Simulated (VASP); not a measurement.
# MnCo3F (Pm-3m) in VASP: single point with r2SCAN

Aim: the single point of MnCo3F with r2SCAN.

Program: VASP 6.6.1. These are calculated values, not measurements. Logs are shortened: lines on timing, memory, paths and dates and some standing lists are left out, and cuts for length are marked.

**1. Starting point**

It takes space group Pm-3m (No. 221, cubic). Conventional cell: a = 3.689 Å, b = 3.689 Å, c = 3.689 Å, α = 90.00°, β = 90.00°, γ = 90.00°. Around Mn (site symmetry m-3m) lie 12 Co at 2.61 Å. Co (site symmetry 4/mmm) is surrounded by 2 F at 1.84 Å. F (site symmetry m-3m) has 6 Co at 1.84 Å as nearest neighbours.

The cell was built by a generator and needn't be a form met in nature.

**2. Single point, r2SCAN**

File POSCAR:

```
MnCo3F
1.0
    3.6887141800      0.0000000000      0.0000000000
    0.0000000000      3.6887141800      0.0000000000
    0.0000000000      0.0000000000      3.6887141800
Mn Co F
1 3 1
Direct
    0.0000000000      0.0000000000      0.0000000000
    0.0000000000      0.5000000000      0.5000000000
    0.5000000000      0.0000000000      0.5000000000
    0.5000000000      0.5000000000      0.0000000000
    0.5000000000      0.5000000000      0.5000000000
```

File INCAR.step1:

```
SYSTEM = MnCo3F
ALGO     = Normal         ! electronic algorithm
EDIFF    = 1E-4           ! SCF threshold, eV
ENCUT    = 520            ! plane-wave cutoff, eV
GGA      = PE             ! functional
ISMEAR   = -1             ! smearing method
LASPH    = .TRUE.         ! aspherical terms in the spheres
LCHARG   = .FALSE.        ! write CHGCAR
LREAL    = .FALSE.        ! projectors in reciprocal space
LWAVE    = .TRUE.         ! write WAVECAR
NBANDS   = 32             ! bands
NELM     = 100            ! most SCF steps
PREC     = Accurate       ! precision mode
SIGMA    = 0.1            ! smearing width, eV
```

File INCAR.step2:

```
SYSTEM = MnCo3F
ALGO     = Normal         ! electronic algorithm
EDIFF    = 1E-7           ! SCF threshold, eV
ENCUT    = 520            ! plane-wave cutoff, eV
ISIF     = 2              ! what is computed and relaxed
ISMEAR   = -1             ! smearing method
ISTART   = 1            
LASPH    = .TRUE.         ! aspherical terms in the spheres
LCHARG   = .FALSE.        ! write CHGCAR
LMIXTAU  = .TRUE.       
LREAL    = .FALSE.        ! projectors in reciprocal space
LWAVE    = .FALSE.        ! write WAVECAR
METAGGA  = R2SCAN         ! meta-GGA
NBANDS   = 32             ! bands
NELM     = 100            ! most SCF steps
PREC     = Accurate       ! precision mode
SIGMA    = 0.1            ! smearing width, eV
```

File KPOINTS:

```
k-points
0
G
  9 9 9
  0 0 0
```

Potentials or basis: VASP PAW PBE potentials, release 64 (Mn_pv, Co, F).

The run is started by

```bash
> cat potpaw_PBE.64/Mn_pv/POTCAR potpaw_PBE.64/Co/POTCAR potpaw_PBE.64/F/POTCAR > POTCAR
> cp INCAR.step1 INCAR
> mpirun -np 1 vasp_std > vasp.out
> cp INCAR.step2 INCAR
> mpirun -np 1 vasp_std > vasp.out
```

OUTCAR:

```text
SYSTEM = MnCo3F
   EDIFF = 1E-7
   ENCUT = 520
   ISIF = 2
   ISMEAR = -1
   ISTART = 1
   LASPH = .TRUE.
   LREAL = .FALSE.
   METAGGA = R2SCAN
   NELM = 100
   PREC = Accurate

 ion  position               nearest neighbor table
   1  0.000  0.000  0.000-   2 2.61   3 2.61   4 2.61   2 2.61   3 2.61   2 2.61   4 2.61   2 2.61
                             3 2.61   4 2.61   3 2.61   4 2.61
   2  0.000  0.500  0.500-   5 1.84   5 1.84   4 2.61   1 2.61   1 2.61   4 2.61   1 2.61   3 2.61
                             1 2.61   3 2.61   4 2.61   3 2.61   4 2.61   3 2.61
   3  0.500  0.000  0.500-   5 1.84   5 1.84   4 2.61   1 2.61   1 2.61   4 2.61   2 2.61   4 2.61
                             2 2.61   4 2.61   1 2.61   2 2.61   1 2.61   2 2.61
   4  0.500  0.500  0.000-   5 1.84   5 1.84   3 2.61   1 2.61   2 2.61   3 2.61   2 2.61   1 2.61
                             3 2.61   3 2.61   1 2.61   2 2.61   2 2.61   1 2.61
   5  0.500  0.500  0.500-   2 1.84   3 1.84   4 1.84   4 1.84   3 1.84   2 1.84

  LATTYP: Found a simple cubic cell.
 ALAT       =     3.6887141800

  Lattice vectors:

 A1 = (   3.6887141800,   0.0000000000,   0.0000000000)
 A2 = (   0.0000000000,   3.6887141800,   0.0000000000)
 A3 = (   0.0000000000,   0.0000000000,   3.6887141800)

Analysis of symmetry for initial positions (statically):
=====================================================================
 Subroutine PRICEL returns:
 Original cell was already a primitive cell.

 Routine SETGRP: Setting up the symmetry group for a
 simple cubic supercell.

 Subroutine GETGRP returns: Found 48 space group operations
 (whereof 48 operations were pure point group operations)
 out of a pool of 48 trial point group operations.

The static configuration has the point symmetry O_h .

Analysis of symmetry for dynamics (positions and initial velocities):
=====================================================================
 Subroutine PRICEL returns:
 Original cell was already a primitive cell.

 Routine SETGRP: Setting up the symmetry group for a
 simple cubic supercell.

 Subroutine GETGRP returns: Found 48 space group operations
 (whereof 48 operations were pure point group operations)
 out of a pool of 48 trial point group operations.

The dynamic configuration has the point symmetry O_h .

 Subroutine INISYM returns: Found 48 space group operations
 (whereof 48 operations are pure point group operations),
 and found     1 'primitive' translations

----------------------------------------------------------------------------------------

                                     Primitive cell

  volume of cell :      50.1909

  direct lattice vectors                    reciprocal lattice vectors
     3.688714180  0.000000000  0.000000000     0.271097177  0.000000000  0.000000000
     0.000000000  3.688714180  0.000000000     0.000000000  0.271097177  0.000000000
     0.000000000  0.000000000  3.688714180     0.000000000  0.000000000  0.271097177

  length of vectors
     3.688714180  3.688714180  3.688714180     0.271097177  0.271097177  0.271097177

  position of ions in fractional coordinates (direct lattice)
     0.000000000  0.000000000  0.000000000
     0.000000000  0.500000000  0.500000000
     0.500000000  0.000000000  0.500000000
     0.500000000  0.500000000  0.000000000
     0.500000000  0.500000000  0.500000000

  ion indices of the primitive-cell ions
   primitive index   ion index
                 1           1
                 2           2
                 3           3
                 4           4
                 5           5

----------------------------------------------------------------------------------------

 KPOINTS: k-points

Automatic generation of k-mesh.
 Grid dimensions read from file:
 generate k-points for:    9    9    9

 Generating k-lattice:

  Cartesian coordinates                     Fractional coordinates (reciprocal lattice)
     0.030121909  0.000000000  0.000000000     0.111111111  0.000000000  0.000000000
     0.000000000  0.030121909  0.000000000     0.000000000  0.111111111  0.000000000
     0.000000000  0.000000000  0.030121909     0.000000000  0.000000000  0.111111111

  Length of vectors
     0.030121909  0.030121909  0.030121909

  Shift w.r.t. Gamma in fractional coordinates (k-lattice)
     0.000000000  0.000000000  0.000000000

 Subroutine IBZKPT returns following result:
 ===========================================

 Found     35 irreducible k-points:

 Following reciprocal coordinates:
            Coordinates               Weight
  0.000000  0.000000  0.000000      1.000000
  0.111111  0.000000  0.000000      6.000000
  0.222222  0.000000  0.000000      6.000000
  0.333333  0.000000  0.000000      6.000000
  0.444444  0.000000  0.000000      6.000000
  0.111111  0.111111  0.000000     12.000000
[... 16 lines left out ...]
  0.333333  0.333333  0.111111     24.000000
  0.444444  0.333333  0.111111     48.000000
 [... further k-points ...]
   k-points           NKPTS =     35   k-points in BZ     NKDIM =     35   number of bands    NBANDS=     32
   number of dos      NEDOS =    301   number of ions     NIONS =      5
   total plane-waves  NPLWV =  21952
   dimension x,y,z NGX =    28 NGY =   28 NGZ =   28
   dimension x,y,z NGXF=    56 NGYF=   56 NGZF=   56
   ions per type =               1   3   1
   NGX,Y,Z   is equivalent  to a cutoff of  12.62, 12.62, 12.62 a.u.
   NGXF,Y,Z  is equivalent  to a cutoff of  25.24, 25.24, 25.24 a.u.
 SYSTEM =  MnCo3F
   PREC   = accura    normal or accurate (medium, high low for compatibility)
   ISTART =      1    job   : 0-new  1-cont  2-samecut
   ICHARG =      0    charge: 1-file 2-atom 10-const
   ISPIN  =      1    spin polarized calculation?
   LNONCOLLINEAR =      F non collinear calculations
   LSORBIT =      F    spin-orbit coupling
   LASPH  =      T    aspherical Exc in radial PAW
   ENCUT  =  520.0 eV  38.22 Ry    6.18 a.u.   6.86  6.86  6.86*2*pi/ulx,y,z
   NELM   =    100;   NELMIN=  2; NELMDL=  0     # of ELM steps
   EDIFF  = 0.1E-06   stopping-criterion for ELM
   LREAL  =      F    real-space projection
   EDIFFG = 0.1E-05   stopping-criterion for IOM
   NSW    =      0    number of steps for IOM
   IBRION =     -1    ionic relax: 0-MD 1-quasi-New 2-CG
   NFREE  =      0    steps in history (QN), initial steepest desc. (CG)
   ISIF   =      2    stress and relaxation
   ISYM   =      2    0-nonsym 1-usesym 2-fastsym
   POTIM  = 0.5000    time-step for ionic-motion
   TEBEG  =    0.0;   TEEND  =   0.0 temperature during run
   PSTRESS=    0.0 pullay stress
   NELECT =      47.0000    total number of electrons
   NUPDOWN=      -1.0000    fix difference up-down
   EMIN   =  10.00;   EMAX   =-10.00  energy-range for DOS
   EFERMI =   0.00;   METHOD = LEGACY
   ISMEAR =    -1;   SIGMA  =   0.10  broadening in eV -4-tet -1-fermi 0-gaus
   EFERMI_NEDOS =   21; number of points for ismear=-14 and -15
   IALGO  =     38    algorithm
   IMIX   =      4    mixing-type and parameters
     AMIX     =   0.40;   BMIX     =  1.00
     AMIX_MAG =   1.60;   BMIX_MAG =  1.00
  volume/ion in A,a.u.               =      10.04        67.74
  Fermi-wavevector in a.u.,A,eV,Ry     =   1.601643  3.026667 34.902495  2.565261
  Thomas-Fermi vector in A             =   2.698589
   LORBIT       =      0    0 simple, 1 ext, 2 COOP (PROOUT), +10 PAW based schemes
   METAGGA = R2SCAN    functional components
   LHFCALC =     F    Hartree Fock is set to
   AEXX    =    0.0000 exact exchange contribution
   IVDW    =     0    specifies the selected vdW correction
   LEPSILON=     F    determine dielectric tensor
   LRPA    =     F    only Hartree local field effects (RPA)
 non-spin polarized calculation
  energy-cutoff  :      520.00
  volume of cell :       50.19
 maximum number of plane-waves:      1366
 NGX is ok and might be reduce to    28
   NGX = 13   NGY = 13   NGZ = 13

 number of electron      46.9999967 magnetization

 Free energy of the ion-electron system (eV)
  ---------------------------------------------------
  ext. energy  EPLUGINS =         0.00000000
  ---------------------------------------------------
  free energy    TOTEN  =       -52.02999124 eV

  energy without entropy =      -51.68874443  energy(sigma->0) =      -51.85936784

 E-fermi :  10.2519     XC(G=0): -14.4055

 val. band max:       10.2446764829   @ k =   0.3333   0.2222   0.2222
 cond. band min:      10.2593716334   @ k =   0.4444   0.4444   0.0000
 fundamental gap:      0.0146951506
 Fermi energy:        10.2519373754

 k-point     1 :       0.0000    0.0000    0.0000
  band No.  band energies     occupation
      1     -39.4905      2.00000
      2     -39.4905      2.00000
      3     -39.4905      2.00000
      4     -21.8545      2.00000
      5      -1.7404      2.00000
      6      -1.7404      2.00000
[... 24 lines left out ...]
     31      14.0431      0.00000
     32      18.8905      0.00000

 k-point     2 :       0.1111    0.0000    0.0000
  band No.  band energies     occupation
      1     -39.4912      2.00000
      2     -39.4905      2.00000
      3     -39.4905      2.00000
      4     -21.8344      2.00000
      5      -1.9120      2.00000
      6      -1.7597      2.00000
[... 24 lines left out ...]
     31      14.4417      0.00000
     32      18.9139      0.00000

 k-point     3 :       0.2222    0.0000    0.0000
  band No.  band energies     occupation
      1     -39.4930      2.00000
      2     -39.4906      2.00000
      3     -39.4905      2.00000
      4     -21.7833      2.00000
      5      -2.3157      2.00000
      6      -1.8079      2.00000
[... 24 lines left out ...]
     31      15.3469      0.00000
     32      18.9933      0.00000

 k-point     4 :       0.3333    0.0000    0.0000
  band No.  band energies     occupation
      1     -39.4950      2.00000
      2     -39.4906      2.00000
      3     -39.4906      2.00000
      4     -21.7244      2.00000
      5      -2.7341      2.00000
      6      -1.8613      2.00000
[... 24 lines left out ...]
     31      16.4238      0.00000
     32      19.1532      0.00000

 k-point     5 :       0.4444    0.0000    0.0000
  band No.  band energies     occupation
      1     -39.4963      2.00000
      2     -39.4907      2.00000
      3     -39.4906      2.00000
      4     -21.6858      2.00000
      5      -2.9895      2.00000
      6      -1.8955      2.00000
[... 584 lines left out ...]
     31      16.3967      0.00000
     32      18.2694      0.00000

 k-point    22 :       0.4444    0.2222    0.1111
  band No.  band energies     occupation
      1     -39.4959      2.00000
      2     -39.4927      2.00000
      3     -39.4912      2.00000
      4     -21.5949      2.00000
      5      -3.0320      2.00000
      6      -2.4390      2.00000
[... 24 lines left out ...]
     31      17.0270      0.00000
     32      17.8009      0.00000

 k-point    23 :       0.3333    0.3333    0.1111
  band No.  band energies     occupation
      1     -39.4946      2.00000
      2     -39.4942      2.00000
      3     -39.4912      2.00000
      4     -21.5749      2.00000
      5      -2.8238      2.00000
      6      -2.8027      2.00000
[... 24 lines left out ...]
     31      16.4684      0.00000
     32      17.7801      0.00000

 k-point    24 :       0.4444    0.3333    0.1111
  band No.  band energies     occupation
      1     -39.4955      2.00000
      2     -39.4943      2.00000
      3     -39.4912      2.00000
      4     -21.5363      2.00000
      5      -3.0595      2.00000
      6      -2.8334      2.00000
[... 24 lines left out ...]
     31      15.8677      0.00000
     32      18.4413      0.00000

 [... further k-points ...]

------------------------ aborting loop because EDIFF is reached ----------------------------------------

  FORCE on cell =-STRESS in cart. coord.  units (eV):
  Direction    XX          YY          ZZ          XY          YZ          ZX
  --------------------------------------------------------------------------------------
  -------------------------------------------------------------------------------------
  Total        5.3475656      5.3475656      5.3475656      0.0000000      0.0000000     -0.0000000
  in kB      170.7032084    170.7032084    170.7032084      0.0000000      0.0000000     -0.0000000
  external PRESSURE =     170.7032084 kB  Pullay stress =       0.0000000 kB

 VOLUME and BASIS-vectors are now :
 -----------------------------------------------------------------------------
  energy-cutoff  :      520.00
  volume of cell :       50.19
      direct lattice vectors                 reciprocal lattice vectors
     3.688714180  0.000000000  0.000000000     0.271097177  0.000000000  0.000000000
     0.000000000  3.688714180  0.000000000     0.000000000  0.271097177  0.000000000
     0.000000000  0.000000000  3.688714180     0.000000000  0.000000000  0.271097177

 POSITION                                       TOTAL-FORCE (eV/Angst)
 -----------------------------------------------------------------------------------
      0.00000      0.00000      0.00000         0.000000      0.000000      0.000000
      0.00000      1.84436      1.84436         0.000000      0.000000      0.000000
      1.84436      0.00000      1.84436         0.000000      0.000000      0.000000
      1.84436      1.84436      0.00000         0.000000      0.000000      0.000000
      1.84436      1.84436      1.84436         0.000000      0.000000      0.000000
 -----------------------------------------------------------------------------------
    total drift:                                0.000000      0.000000      0.000000

  FREE ENERGIE OF THE ION-ELECTRON SYSTEM (eV)
  ---------------------------------------------------
  free  energy   TOTEN  =       -52.0299912424 eV

  energy  without entropy=      -51.6887444280  energy(sigma->0) =      -51.85936784
```

It took 3.2 min on 1 thread of Intel Xeon Platinum 8375C at 2.90GHz (Ice Lake), shared host; peak memory 0.2 GiB.

What came out:

| Item | Value |
| --- | --- |
| Free energy | -52.0300 eV |
| Pressure | 17.1 GPa |
| Band gap on the k mesh | none (metal or under the smearing width) |

Levels at points of the mesh, in eV from the Fermi level:
```
           k point  band 22  band 23  band 24  band 25  band 26  band 27
(0.00, 0.00, 0.00)     0.07     0.14     0.68     0.68     0.91     0.91
```

Caveat: so large a pressure means that the cell lies far from this level's equilibrium, or that cutoff or potentials fall short; the potentials were made for another functional, which shifts forces and pressure; an odd number of electrons without spin polarisation forces a metal; a magnetic or distorted state may lie lower; the run has no spin polarisation; semilocal functionals often make such compounds metallic where correlation or magnetic order opens a gap, which also shifts bond lengths. With open d or f shells a metallic result of r2SCAN can be an artefact of self-interaction; +U or a hybrid may open a gap.
